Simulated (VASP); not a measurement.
VASP runs on PbF2 (fluorite) share one base input (PBE GGA, plane waves, VASP's PBE PAW potentials (set 64)) and change the settings named in each case.

POSCAR:
```
PbF2
3.0474610
  0.0000000000   0.9985732385   0.9683050907
  1.0000000000   0.0000000000   0.9683050907
  1.0000000000   0.9985732385   0.0000000000
Pb F
1 2
Cart
  0.0000000000   0.0000000000   0.0000000000
  0.5000000000   0.4992866193   0.4841525453
  1.5259020000   1.4978598578   1.4524576360
```

**KPOINTS**
```
Automatic mesh
0
Gamma
6 6 6
0 0 0
```

**INCAR**
```
ALGO = Normal
EDIFF = 1E-6
ENCUT = 520
GGA = PE
ISIF = 2
ISMEAR = 0
LASPH = T
LCHARG = F
LMAXMIX = 4
LREAL = F
LWAVE = F
NELM = 100
PREC = Accurate
SIGMA = 0.05
SYSTEM = PbF2
```

POTCAR, in this order: Pb_d F (PBE.64 set). Program: vasp_std.

```json
[
 {"change": "base run", "E(σ→0) (eV/atom)": "-4.7791", "largest force (eV/Å)": "0.157", "gap on the mesh (eV)": "4.30", "−TS (eV)": "0.0000"},
 {"change": "NELECT = 27.5", "E(σ→0) (eV/atom)": "-4.9649", "largest force (eV/Å)": "0.054", "gap on the mesh (eV)": "0.00", "−TS (eV)": "-0.0073"},
 {"change": "NELECT = 27.9", "E(σ→0) (eV/atom)": "-4.8225", "largest force (eV/Å)": "0.123", "gap on the mesh (eV)": "0.00", "−TS (eV)": "-0.0037"},
 {"change": "NELECT = 27.98", "E(σ→0) (eV/atom)": "-4.7881", "largest force (eV/Å)": "0.148", "gap on the mesh (eV)": "0.00", "−TS (eV)": "-0.0011"},
 {"change": "NELECT = 28.02", "E(σ→0) (eV/atom)": "-4.7412", "largest force (eV/Å)": "0.154", "gap on the mesh (eV)": "0.00", "−TS (eV)": "-0.0003"},
 {"change": "NELECT = 28.1", "E(σ→0) (eV/atom)": "-4.5831", "largest force (eV/Å)": "0.146", "gap on the mesh (eV)": "0.00", "−TS (eV)": "-0.0012"},
 {"change": "NELECT = 28.5", "E(σ→0) (eV/atom)": "-3.7696", "largest force (eV/Å)": "0.070", "gap on the mesh (eV)": "0.00", "−TS (eV)": "-0.0031"}
]
```
 Charged cells carry a uniform compensating background. Their energies depend on the zero of the potential, set by the cell's average, so a lower energy with fewer electrons doesn't mean a more stable crystal. Their gap reads zero because the Fermi level lies in a partly filled band, not because the gap between valence and conduction bands has closed. Unless said otherwise, spin-orbit coupling is left out, though it shifts the bands of the heavy elements here.

Left out are runs that ran out of time, are held back, or changed the cell or the kind of run, fixed moments of cells without a moment, rows past the twelfth, gaps on odd meshes, pressures of charged cells and columns that move by less than the noise.

The compound is PbF2 in the fluorite structure, the β form. The cell was not relaxed at this level, it is distorted from the ideal structure.
